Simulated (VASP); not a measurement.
Here is the system:

```xyz
3
Lattice="2.1651 -3.7501 0.0000 2.1651 3.7501 0.0000 0.0000 0.0000 7.4082" Properties=species:S:1:pos:R:3 pbc="T T T"
Cd     2.1651     3.7501     0.0250
I      2.1651     1.2501     1.7179
I      2.1651    -1.2501     5.6902
```

These are PBE GGA, VASP's PBE PAW potentials (set 64) (plane waves; VASP) values and carry that method's errors. Settings: 480 eV cut-off, 6×6×4 Γ-centred mesh, Gaussian smearing of 0.050 eV, potentials Cd I.

Without a dispersion term in the relaxation, distances and binding between the weakly bound layers, chains or molecules are unreliable, and so is what depends on them.

Estimate the energy per atom (σ→0), largest force.

| Property | Result |
|---|---|
| energy per atom (σ→0) | -1.848 eV/atom |
| largest force | 0.118 eV/Å |

The compound is CdI2 in the 1T layered structure. This cell was strained or had an atom moved on purpose.
